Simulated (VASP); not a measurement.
Data:

```xyz
3
Lattice="1.7915 -3.1030 0.0000 1.7915 3.1030 0.0000 0.0000 0.0000 5.1053" Properties=species:S:1:pos:R:3 pbc="T T T"
Se     0.4985     0.8635     3.4035
Se     2.5860     0.0000     0.0000
Se     0.4985    -0.8635     1.7018
```

Method: r2SCAN meta-GGA, VASP's PBE PAW potentials (set 64) (plane waves; VASP 6.6.1). Settings: 500 eV cut-off, 7×7×5 Γ-centred mesh, Gaussian smearing of 0.050 eV, potentials Se.

Energy and stress use the plane-wave basis of the starting cell.

Task: The ions, cell shape and volume at an external pressure of 30.0 GPa are relaxed. What does this cell relax into?

Result: 
```xyz
3
Lattice="1.7335 -3.0025 0.0000 1.7335 3.0025 0.0000 0.0000 0.0000 5.0738" Properties=species:S:1:pos:R:3 pbc="T T T"
Se     2.2338    -2.1360     3.3825
Se     2.4665     0.0000     0.0000
Se     2.2338     2.1360     1.6913
```
Space group P3_121 (152), at a tolerance of 0.03 Å.

Task: How do energy and volume change from the first to the last step?

Result: The energy (σ→0) changes by +202.2 meV/atom and the volume by -6.9 %, in 11 ionic steps.

```tsv
step	E(σ→0) (eV)	max force (eV/Å)	pressure (GPa)	volume (Å³)
1	-41.8554	0.010	20.00	56.76
2	-39.7875	1.033	57.20	47.60
3	-41.3767	0.297	29.59	53.64
4	-41.3569	0.308	29.95	53.53
5	-41.3118	0.188	29.99	53.20
6	-41.2292	0.045	30.25	52.72
7	-41.2381	0.060	30.21	52.77
8	-41.2729	0.019	29.53	52.95
9	-41.2705	0.022	29.57	52.94
10	-41.2571	0.014	29.84	52.86
11	-41.2489	0.009	30.01	52.82
```

The compound is Se in the trig structure. This run relaxes it under an external pressure of 30 GPa. Symmetry was kept, so distortions that lower it aren't found. The cell is hypothetical at this pressure: real selenium has by then left the trigonal chain structure for denser, metallic phases.
